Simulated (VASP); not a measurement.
# 1T-HfTe2 monolayer and its bilayer, part 7 of 8

What are the lattice, gap and band positions of 1T-HfTe2 monolayer, and what does a second sheet change?

VASP 6.6.1, plane waves and PAW; the level of theory is named at each step.

So far. Step 12 (A rigid stacking): Energy at zero smearing: -196.55733 eV.

## Step 13: Relaxing the bilayer

Level of this step: r2SCAN with rVV10; plane waves and PAW (Hf, Te) (VASP).

The lowest stacking relaxes at the monolayer's lattice.

INCAR reads:

```
SYSTEM = HfTe2
PREC = Normal
ENCUT = 350
EDIFF = 1E-07
NELM = 120
ISMEAR = 0
SIGMA = 0.03
LREAL = .FALSE.
ALGO = Normal
METAGGA = R2SCAN
LUSE_VDW = .TRUE.
IVDW_NL = 2
BPARAM = 11.95
CPARAM = 0.0093
LASPH = .TRUE.
NBANDS = 22
LORBIT = 11
LWAVE = .FALSE.
LCHARG = .FALSE.
KPAR = 4
IBRION = 2
NSW = 70
ISIF = 2
EDIFFG = -0.004
POTIM = 0.8
MAXMIX = 40
IDIPOL = 3
LDIPOL = .TRUE.
DIPOL = 0.5 0.5 0.5
```

POSCAR reads:

```
HfTe2
1.0
    3.9548727470      0.0000000000      0.0000000000
   -1.9774363735      3.4250202676      0.0000000000
    0.0000000000      0.0000000000     27.0815745384
Hf Te
2 4
Direct
    0.0000000000      0.0000000000      0.3783160300
    0.0000000000      0.0000000000      0.6216839700
    0.3333333300      0.6666666700      0.3138665400
    0.6666666700      0.3333333300      0.4427655100
    0.3333333300      0.6666666700      0.5572344900
    0.6666666700      0.3333333300      0.6861334600
```

KPOINTS reads:

```
Automatic mesh
0
Gamma
9 9 1
0 0 0
```

The projector-augmented-wave data sets are Hf and Te (PBE family, release 64).

On the command line:

```sh
$ mpirun -np 4 vasp_std
```

Log:

```text
[... set-up lines as in an earlier step ...]
 entering main loop
       N       E                     dE             d eps       ncg     rms          rms(c)
Total rVV10 correction in eV:      1.0932076    55.1086035
Total rVV10 correction in eV:      1.0932076    55.1086035
Total rVV10 correction in eV:      1.0932076    55.1086035
Total rVV10 correction in eV:      1.0932076    55.1086035
[... 5 cycles as in an earlier step ...]
Total rVV10 correction in eV:      1.0983238    55.1092969
Total rVV10 correction in eV:      1.0983238    55.1092969
Total rVV10 correction in eV:      1.0983238    55.1092969
Total rVV10 correction in eV:      1.0983238    55.1092969
[... 1 cycle as in an earlier step ...]
Total rVV10 correction in eV:      1.0940251    55.1097839
Total rVV10 correction in eV:      1.0940251    55.1097839
Total rVV10 correction in eV:      1.0940251    55.1097839
Total rVV10 correction in eV:      1.0940251    55.1097839
[... 1 cycle as in an earlier step ...]
Total rVV10 correction in eV:      1.0962989    55.1100034
Total rVV10 correction in eV:      1.0962989    55.1100034
Total rVV10 correction in eV:      1.0962989    55.1100034
Total rVV10 correction in eV:      1.0962989    55.1100034
[... 1 cycle as in an earlier step ...]
Total rVV10 correction in eV:      1.0993244    55.1099090
Total rVV10 correction in eV:      1.0993244    55.1099090
Total rVV10 correction in eV:      1.0993244    55.1099090
Total rVV10 correction in eV:      1.0993244    55.1099090
[... 1 cycle as in an earlier step ...]
Total rVV10 correction in eV:      1.1017456    55.1097828
Total rVV10 correction in eV:      1.1017456    55.1097828
Total rVV10 correction in eV:      1.1017456    55.1097828
Total rVV10 correction in eV:      1.1017456    55.1097828
[... 1 cycle as in an earlier step ...]
Total rVV10 correction in eV:      1.1024028    55.1096222
Total rVV10 correction in eV:      1.1024028    55.1096222
Total rVV10 correction in eV:      1.1024028    55.1096222
Total rVV10 correction in eV:      1.1024028    55.1096222
[... 1 cycle as in an earlier step ...]
Total rVV10 correction in eV:      1.1038690    55.1093668
Total rVV10 correction in eV:      1.1038690    55.1093668
Total rVV10 correction in eV:      1.1038690    55.1093668
Total rVV10 correction in eV:      1.1038690    55.1093668
[... 1 cycle as in an earlier step ...]
Total rVV10 correction in eV:      1.1040721    55.1092451
Total rVV10 correction in eV:      1.1040721    55.1092451
Total rVV10 correction in eV:      1.1040721    55.1092451
Total rVV10 correction in eV:      1.1040721    55.1092451
DAV:  13    -0.196596809173E+03   -0.18622E-03   -0.11468E-04   768   0.455E-02    0.288E-02
Total rVV10 correction in eV:      1.1050244    55.1088880
Total rVV10 correction in eV:      1.1050244    55.1088880
Total rVV10 correction in eV:      1.1050244    55.1088880
Total rVV10 correction in eV:      1.1050244    55.1088880
DAV:  14    -0.196597427860E+03   -0.61869E-03   -0.31964E-04   594   0.887E-02    0.203E-02
Total rVV10 correction in eV:      1.1051181    55.1088269
Total rVV10 correction in eV:      1.1051181    55.1088269
Total rVV10 correction in eV:      1.1051181    55.1088269
Total rVV10 correction in eV:      1.1051181    55.1088269
DAV:  15    -0.196597500306E+03   -0.72446E-04   -0.18328E-05   676   0.249E-02    0.102E-02
Total rVV10 correction in eV:      1.1056951    55.1086041
Total rVV10 correction in eV:      1.1056951    55.1086041
Total rVV10 correction in eV:      1.1056951    55.1086041
Total rVV10 correction in eV:      1.1056951    55.1086041
DAV:  16    -0.196597837600E+03   -0.33729E-03   -0.12816E-04   558   0.602E-02    0.899E-03
Total rVV10 correction in eV:      1.1058808    55.1086034
Total rVV10 correction in eV:      1.1058808    55.1086034
Total rVV10 correction in eV:      1.1058808    55.1086034
Total rVV10 correction in eV:      1.1058808    55.1086034
DAV:  17    -0.196597898337E+03   -0.60738E-04   -0.23936E-05   552   0.394E-02    0.553E-03
Total rVV10 correction in eV:      1.1059652    55.1086034
Total rVV10 correction in eV:      1.1059652    55.1086034
Total rVV10 correction in eV:      1.1059652    55.1086034
Total rVV10 correction in eV:      1.1059652    55.1086034
DAV:  18    -0.196597949255E+03   -0.50918E-04   -0.23151E-05   558   0.300E-02    0.337E-03
Total rVV10 correction in eV:      1.1059874    55.1086034
Total rVV10 correction in eV:      1.1059874    55.1086034
Total rVV10 correction in eV:      1.1059874    55.1086034
Total rVV10 correction in eV:      1.1059874    55.1086034
DAV:  19    -0.196598047386E+03   -0.98131E-04   -0.46291E-05   582   0.385E-02    0.230E-03
Total rVV10 correction in eV:      1.1059814    55.1086091
Total rVV10 correction in eV:      1.1059814    55.1086091
Total rVV10 correction in eV:      1.1059814    55.1086091
Total rVV10 correction in eV:      1.1059814    55.1086091
DAV:  20    -0.196598075159E+03   -0.27774E-04   -0.34840E-06   624   0.106E-02    0.208E-03
Total rVV10 correction in eV:      1.1059709    55.1086192
Total rVV10 correction in eV:      1.1059709    55.1086192
Total rVV10 correction in eV:      1.1059709    55.1086192
Total rVV10 correction in eV:      1.1059709    55.1086192
DAV:  21    -0.196598092971E+03   -0.17812E-04   -0.98987E-07   534   0.892E-03    0.749E-04
Total rVV10 correction in eV:      1.1059636    55.1086211
Total rVV10 correction in eV:      1.1059636    55.1086211
Total rVV10 correction in eV:      1.1059636    55.1086211
Total rVV10 correction in eV:      1.1059636    55.1086211
DAV:  22    -0.196598115235E+03   -0.22264E-04   -0.18406E-06   582   0.950E-03    0.112E-03
Total rVV10 correction in eV:      1.1059647    55.1086152
Total rVV10 correction in eV:      1.1059647    55.1086152
Total rVV10 correction in eV:      1.1059647    55.1086152
Total rVV10 correction in eV:      1.1059647    55.1086152
DAV:  23    -0.196598117474E+03   -0.22395E-05   -0.39393E-07   464   0.593E-03    0.484E-04
Total rVV10 correction in eV:      1.1059646    55.1086086
Total rVV10 correction in eV:      1.1059646    55.1086086
Total rVV10 correction in eV:      1.1059646    55.1086086
Total rVV10 correction in eV:      1.1059646    55.1086086
DAV:  24    -0.196598121278E+03   -0.38044E-05   -0.42391E-07   518   0.451E-03    0.281E-04
Total rVV10 correction in eV:      1.1059646    55.1086066
Total rVV10 correction in eV:      1.1059646    55.1086066
Total rVV10 correction in eV:      1.1059646    55.1086066
Total rVV10 correction in eV:      1.1059646    55.1086066
DAV:  25    -0.196598121533E+03   -0.25424E-06   -0.96756E-08   422   0.251E-03    0.219E-04
Total rVV10 correction in eV:      1.1059641    55.1086060
[...]
DAV:   4    -0.196599620534E+03   -0.35874E-04   -0.20051E-04   650   0.827E-02    0.482E-02
Total rVV10 correction in eV:      1.1069099    55.1088627
Total rVV10 correction in eV:      1.1069099    55.1088627
Total rVV10 correction in eV:      1.1069099    55.1088627
Total rVV10 correction in eV:      1.1069099    55.1088627
DAV:   5    -0.196599656561E+03   -0.36027E-04   -0.10578E-04   606   0.576E-02    0.319E-02
Total rVV10 correction in eV:      1.1069565    55.1087361
Total rVV10 correction in eV:      1.1069565    55.1087361
Total rVV10 correction in eV:      1.1069565    55.1087361
Total rVV10 correction in eV:      1.1069565    55.1087361
DAV:   6    -0.196599685630E+03   -0.29069E-04   -0.29094E-05   600   0.324E-02    0.156E-02
Total rVV10 correction in eV:      1.1069793    55.1086168
Total rVV10 correction in eV:      1.1069793    55.1086168
Total rVV10 correction in eV:      1.1069793    55.1086168
Total rVV10 correction in eV:      1.1069793    55.1086168
DAV:   7    -0.196599704182E+03   -0.18552E-04   -0.88893E-06   570   0.215E-02    0.395E-03
Total rVV10 correction in eV:      1.1069718    55.1086082
Total rVV10 correction in eV:      1.1069718    55.1086082
Total rVV10 correction in eV:      1.1069718    55.1086082
Total rVV10 correction in eV:      1.1069718    55.1086082
DAV:   8    -0.196599706401E+03   -0.22196E-05   -0.10056E-06   612   0.761E-03    0.320E-03
Total rVV10 correction in eV:      1.1069683    55.1086087
Total rVV10 correction in eV:      1.1069683    55.1086087
Total rVV10 correction in eV:      1.1069683    55.1086087
Total rVV10 correction in eV:      1.1069683    55.1086087
DAV:   9    -0.196599706708E+03   -0.30711E-06   -0.99549E-08   434   0.278E-03    0.183E-03
Total rVV10 correction in eV:      1.1069689    55.1086081
Total rVV10 correction in eV:      1.1069689    55.1086081
Total rVV10 correction in eV:      1.1069689    55.1086081
Total rVV10 correction in eV:      1.1069689    55.1086081
DAV:  10    -0.196599706350E+03    0.35862E-06   -0.13455E-07   380   0.275E-03    0.834E-04
Total rVV10 correction in eV:      1.1069702    55.1086073
Total rVV10 correction in eV:      1.1069702    55.1086073
Total rVV10 correction in eV:      1.1069702    55.1086073
Total rVV10 correction in eV:      1.1069702    55.1086073
DAV:  11    -0.196599706829E+03   -0.47966E-06   -0.10650E-07   368   0.327E-03    0.296E-04
Total rVV10 correction in eV:      1.1069704    55.1086070
Total rVV10 correction in eV:      1.1069704    55.1086070
Total rVV10 correction in eV:      1.1069704    55.1086070
Total rVV10 correction in eV:      1.1069704    55.1086070
DAV:  12    -0.196599707101E+03   -0.27172E-06   -0.26983E-08   328   0.166E-03    0.264E-04
Total rVV10 correction in eV:      1.1069704    55.1086069
Total rVV10 correction in eV:      1.1069704    55.1086069
Total rVV10 correction in eV:      1.1069704    55.1086069
Total rVV10 correction in eV:      1.1069704    55.1086069
DAV:  13    -0.196599706923E+03    0.17853E-06   -0.24695E-08   344   0.166E-03    0.119E-04
Total rVV10 correction in eV:      1.1069706    55.1086067
Total rVV10 correction in eV:      1.1069706    55.1086067
Total rVV10 correction in eV:      1.1069706    55.1086067
Total rVV10 correction in eV:      1.1069706    55.1086067
DAV:  14    -0.196599707059E+03   -0.13596E-06   -0.21944E-08   300   0.162E-03    0.567E-05
Total rVV10 correction in eV:      1.1069705    55.1086067
Total rVV10 correction in eV:      1.1069705    55.1086067
Total rVV10 correction in eV:      1.1069705    55.1086067
Total rVV10 correction in eV:      1.1069705    55.1086067
DAV:  15    -0.196599706892E+03    0.16647E-06   -0.44840E-09   276   0.706E-04    0.318E-05
Total rVV10 correction in eV:      1.1069704    55.1086067
Total rVV10 correction in eV:      1.1069704    55.1086067
Total rVV10 correction in eV:      1.1069704    55.1086067
Total rVV10 correction in eV:      1.1069704    55.1086067
DAV:  16    -0.196599706885E+03    0.73223E-08   -0.10535E-09   264   0.346E-04
Total rVV10 correction in eV:      1.1069704    55.1086067
Total rVV10 correction in eV:      1.1069704    55.1086067
Total rVV10 correction in eV:      1.1069704    55.1086067
Total rVV10 correction in eV:      1.1069704    55.1086067
Total rVV10 correction in eV:      1.1069704    55.1086067
Total rVV10 correction in eV:      1.1069704    55.1086067
Total rVV10 correction in eV:      1.1069704    55.1086067
Total rVV10 correction in eV:      1.1069704    55.1086067
   2 F= -.19659971E+03 E0= -.19659909E+03  d E =-.158493E-02
[... from here on, the cycles between the ionic steps are left out ...]
   3 F= -.19659972E+03 E0= -.19659910E+03  d E =-.159594E-02
   4 F= -.19660090E+03 E0= -.19660027E+03  d E =-.117789E-02
   5 F= -.19660181E+03 E0= -.19660117E+03  d E =-.208749E-02
   6 F= -.19660110E+03 E0= -.19660044E+03  d E =-.138614E-02
   7 F= -.19660195E+03 E0= -.19660130E+03  d E =-.222812E-02
   8 F= -.19660267E+03 E0= -.19660203E+03  d E =-.722063E-03
   9 F= -.19660464E+03 E0= -.19660403E+03  d E =-.269148E-02
  10 F= -.19660771E+03 E0= -.19660713E+03  d E =-.576356E-02
  11 F= -.19661073E+03 E0= -.19661016E+03  d E =-.878732E-02
  12 F= -.19661092E+03 E0= -.19661035E+03  d E =-.897703E-02
  13 F= -.19661099E+03 E0= -.19661042E+03  d E =-.701311E-04
  14 F= -.19661102E+03 E0= -.19661044E+03  d E =-.934279E-04
  15 F= -.19661102E+03 E0= -.19661044E+03  d E =-.931006E-04
  16 F= -.19661103E+03 E0= -.19661046E+03  d E =-.170479E-04
 trial-energy change:   -0.000017  1 .order   -0.000011   -0.000054    0.000032
 step:   1.1087(harm=  0.9668)  dis= 0.00194  next Energy=  -196.611038 (dE=-0.215E-04)
 bond charge predicted
       N       E                     dE             d eps       ncg     rms          rms(c)
Total rVV10 correction in eV:      1.1221477    55.1086085
Total rVV10 correction in eV:      1.1221477    55.1086085
Total rVV10 correction in eV:      1.1221477    55.1086085
Total rVV10 correction in eV:      1.1221477    55.1086085
DAV:   1    -0.196611034050E+03   -0.88651E-06   -0.71301E-04   528   0.122E-01    0.138E-02
Total rVV10 correction in eV:      1.1221500    55.1086080
Total rVV10 correction in eV:      1.1221500    55.1086080
Total rVV10 correction in eV:      1.1221500    55.1086080
Total rVV10 correction in eV:      1.1221500    55.1086080
DAV:   2    -0.196611036433E+03   -0.23831E-05   -0.26329E-05   666   0.258E-02    0.227E-03
Total rVV10 correction in eV:      1.1221496    55.1086101
Total rVV10 correction in eV:      1.1221496    55.1086101
Total rVV10 correction in eV:      1.1221496    55.1086101
Total rVV10 correction in eV:      1.1221496    55.1086101
DAV:   3    -0.196611036750E+03   -0.31656E-06   -0.12997E-06   670   0.641E-03    0.203E-03
Total rVV10 correction in eV:      1.1221499    55.1086068
Total rVV10 correction in eV:      1.1221499    55.1086068
Total rVV10 correction in eV:      1.1221499    55.1086068
Total rVV10 correction in eV:      1.1221499    55.1086068
DAV:   4    -0.196611037043E+03   -0.29355E-06   -0.97363E-08   386   0.247E-03    0.823E-04
Total rVV10 correction in eV:      1.1221500    55.1086071
Total rVV10 correction in eV:      1.1221500    55.1086071
Total rVV10 correction in eV:      1.1221500    55.1086071
Total rVV10 correction in eV:      1.1221500    55.1086071
DAV:   5    -0.196611037033E+03    0.10198E-07   -0.31256E-08   300   0.167E-03
Total rVV10 correction in eV:      1.1221494    55.1086070
Total rVV10 correction in eV:      1.1221494    55.1086070
Total rVV10 correction in eV:      1.1221494    55.1086070
Total rVV10 correction in eV:      1.1221494    55.1086070
Total rVV10 correction in eV:      1.1221499    55.1086072
Total rVV10 correction in eV:      1.1221499    55.1086072
Total rVV10 correction in eV:      1.1221499    55.1086072
Total rVV10 correction in eV:      1.1221499    55.1086072
  17 F= -.19661104E+03 E0= -.19661047E+03  d E =-.208873E-04
 curvature:  -1.14 expect dE=-0.139E-05 dE for cont linesearch -0.313E-06
 trial: gam= 0.00000 g(F)=  0.122E-05 g(S)=  0.000E+00 ort =-0.488E-05 (trialstep = 0.146E+01)
 search vector abs. value=  0.122E-05
 reached required accuracy - stopping structural energy minimisation
```

Elapsed: 16 min, on 4 MPI ranks of Intel Xeon 6975P-C (Granite Rapids), shared host; peak memory 1.6 GiB.

OUTCAR, selected parts (step 13):

```text
   NELECT =      32.0000    total number of electrons

 E-fermi :   0.2658

 k-point     1 :       0.0000    0.0000    0.0000
  band No.  band energies     occupation
    ...
      8      -2.2094      2.00000
      9      -2.1806      2.00000
     10      -2.1806      2.00000
     11      -1.8546      2.00000
     12      -0.6917      2.00000
     13       0.3443      0.00022
     14       0.3443      0.00022
     15       0.4467      0.00000
     16       0.4467      0.00000
     17       1.1532      0.00000
    ...

  Total       -0.0567394     -0.0567394     -0.0655448     -0.0000000      0.0000000      0.0000000
  in kB       -0.2478140     -0.2478140     -0.2862721     -0.0000000      0.0000000      0.0000000
  external PRESSURE =      -0.2606333 kB  Pullay stress =       0.0000000 kB

 POSITION                                       TOTAL-FORCE (eV/Angst)
 -----------------------------------------------------------------------------------
     -0.00000      0.00000     10.14177        -0.000000      0.000000     -0.000729
     -0.00000      0.00000     16.93980        -0.000000      0.000000      0.000729
     -0.00000      2.28335      8.39314         0.000000      0.000000     -0.001899
      1.97744      1.14167     11.88441         0.000000      0.000000      0.001940
     -0.00000      2.28335     15.19716         0.000000     -0.000000     -0.001940
      1.97744      1.14167     18.68844        -0.000000      0.000000      0.001899
 -----------------------------------------------------------------------------------
    total drift:                               -0.000000     -0.000000      0.000000

  FREE ENERGIE OF THE ION-ELECTRON SYSTEM (eV)
  ---------------------------------------------------
  free  energy   TOTEN  =      -196.6110370332 eV

  energy  without entropy=     -196.6098938516  energy(sigma->0) =     -196.61046544

 vacuum level on the upper side and lower side of the slab         5.153         5.153

[... 10 parts as in an earlier step ...]

[... 9 further parts left out ...]
```

The steps of the relaxation:

| step | energy less that of the first step (eV) | largest force (eV/Å) |
| --- | --- | --- |
| 1 | 0.0000 | 0.1318 |
| 2 | -0.0016 | 0.0830 |
| 3 | -0.0016 | 0.0917 |
| 4 | -0.0028 | 0.0589 |
| 5 | -0.0037 | 0.0989 |
| 6 | -0.0030 | 0.2022 |
| 7 | -0.0038 | 0.1276 |
| 8 | -0.0045 | 0.1217 |
| 9 | -0.0065 | 0.1037 |
| 10 | -0.0096 | 0.0675 |
| 11 | -0.0126 | 0.0146 |
| 12 | -0.0128 | 0.0236 |
| 13 | -0.0129 | 0.0246 |
| 14 | -0.0129 | 0.0122 |
| 15 | -0.0129 | 0.0121 |
| 16 | -0.0129 | 0.0076 |
| 17 | -0.0129 | 0.0019 |

The atoms that moved most (Å):

```csv
atom,dx,dy,dz,length
Te3,0.000,0.000,-0.107,0.107
Te6,0.000,0.000,0.107,0.107
Te5,0.000,0.000,0.106,0.106
Te4,0.000,0.000,-0.106,0.106
Hf1,0.000,0.000,-0.104,0.104
Hf2,0.000,0.000,0.104,0.104
```

Final coordinates:

```xyz
6
Lattice="3.9549 0.0000 0.0000 -1.9774 3.4250 0.0000 0.0000 0.0000 27.0816" Properties=species:S:1:pos:R:3
Hf    0.0000    0.0000   10.1418
Hf    0.0000    0.0000   16.9398
Te    0.0000    2.2833    8.3931
Te    1.9774    1.1417   11.8844
Te    0.0000    2.2833   15.1972
Te    1.9774    1.1417   18.6884
```

This step gave:

| Quantity | Value |
| --- | --- |
| electronic cycles | 189 |
| free energy (TOTEN) | -196.6110 eV |
| energy at zero smearing | -196.6105 eV |
| Fermi energy | 0.2658 eV |
| dipole moment | 0, 0, 0 e·Å |

The run ended after 17 ionic steps, 0.013 eV below its first step, once the forces on the free atoms met EDIFFG = -0.004.

(Continued in part 8 of 8.)

[Lines on the potential files, build, host, timing and source positions are cut from VASP's logs without a mark.]

[Logs are printed without paths, hosts, clocks, repeated set-up lines and the standing remarks that a program may print on its own settings, such as how far it seeks lower states.]

[Hosts, paths, dates, database ids (printed as entryN), source tags and the programs' standing remarks are cut or masked in the printed files.]

[Runs that stopped without an error message from VASP are left out.]

[In band tables of VASP the shares of atoms and orbitals are scaled to a sum of 1 inside the atoms' spheres.]
